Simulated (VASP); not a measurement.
# BH₂S₂F: constrained RPA: how the levels kept from screening move one pair's Coulomb integrals

BH₂S₂F, molecule in box, 6 atoms in the cell. PBE, constrained RPA for the effective Coulomb interaction; PAW potentials F_GW, B_GW, S_GW, H_GW (PBE set).

Room added around the molecule (Å): 8; Target states: HOMO and LUMO; Empty bands asked for: 365; Cutoff of the response function (eV): 80.

## Input

INCAR.step1:
```
SYSTEM = BH2S2F
ENCUT = 490
PREC = Accurate
ISMEAR = -1
SIGMA = 0.02
LASPH = .True.
EDIFF = 1E-7
GGA = PE
ALGO = Normal
NELM = 150
LWAVE = .True.
LCHARG = .False.
```

INCAR.step2, as INCAR.step1 but for:
```
- NELM = 150
+ NELM = 40
+ NELMIN = 12
+ NBANDS = 377
+ LOPTICS = .True.
```

INCAR.step3:
```
SYSTEM = BH2S2F
ENCUT = 490
PREC = Accurate
ISMEAR = -1
SIGMA = 0.02
LASPH = .True.
GGA = PE
ALGO = CRPA
NBANDS = 380
ENCUTGW = 80
PRECFOCK = Fast
LOCALIZED_BASIS = BLOCH
LWAVE = .False.
LCHARG = .False.
NTARGET_STATES = 12 13
```

INCAR.step4, as INCAR.step3 but for:
```
+ NCRPA_BANDS = 12 13
```

INCAR.step5 to INCAR.step6 change the same tag again: NCRPA_BANDS = 11 12 13 14, 10 11 12 13 14 15.

KPOINTS:
```
k-points
0
Gamma
  1 1 1
```

POSCAR:
```
BH2S2F
1.0
   12.3100000000      0.0000000000      0.0000000000
    0.0000000000      9.9000000000      0.0000000000
    0.0000000000      0.0000000000      9.9700000000
F B S H
1 1 2 2
Direct
    0.4680503600      0.4172373800      0.5987512500
    0.5050853000      0.4921969700      0.4981695200
    0.6477498000      0.4918939400      0.4562236800
    0.4135418300      0.5959848400      0.4012487500
    0.6752640100      0.4040151600      0.5531043200
    0.3247359900      0.5598030300      0.4708274900
```

Commands (each step's output is kept before the next begins):
```
cat potpaw_PBE.64/F_GW/POTCAR potpaw_PBE.64/B_GW/POTCAR potpaw_PBE.64/S_GW/POTCAR potpaw_PBE.64/H_GW/POTCAR > POTCAR
cp INCAR.step1 INCAR
mpirun -np 4 vasp_std > vasp.out
cp INCAR.step2 INCAR
mpirun -np 4 vasp_std > vasp.out
cp INCAR.step3 INCAR
mpirun -np 4 vasp_std > vasp.out
rm WFULL*.tmp
cp INCAR.step4 INCAR
mpirun -np 4 vasp_std > vasp.out
rm WFULL*.tmp
cp INCAR.step5 INCAR
mpirun -np 4 vasp_std > vasp.out
rm WFULL*.tmp
cp INCAR.step6 INCAR
mpirun -np 4 vasp_std > vasp.out
```

## Result

- Smallest screened Coulomb mean in the table (eV): 6.51
- Largest (eV): 6.57

The same integrals with different levels kept from screening:

| Transitions left out of the screening | Number of target states | Screened Coulomb mean (eV) | Screened exchange between states (eV) | Bare exchange between states (eV) |
|---|---|---|---|---|
| nothing | 2 | 6.51 | 0.40 | 0.94 |
| HOMO and LUMO (bands 12 to 13) | 2 | 6.54 | 0.55 | 0.94 |
| HOMO-1 to LUMO+1 (bands 11 to 14) | 2 | 6.56 | 0.55 | 0.94 |
| HOMO-2 to LUMO+2 (bands 10 to 15) | 2 | 6.57 | 0.57 | 0.94 |

Target levels:

| Band | Energy (eV) | Occupation |
|---|---|---|
| 12 | -6.06 | 1.00 |
| 13 | -0.95 | 0.00 |

Limits: another level lies only 0.10 eV from the targets, so small changes of the settings can swap it in.

VASP 6.6.1 took 195 s on 4 cores (Intel Xeon Platinum 8259CL @ 2.50GHz (Skylake/Cascade Lake)), a shared host.
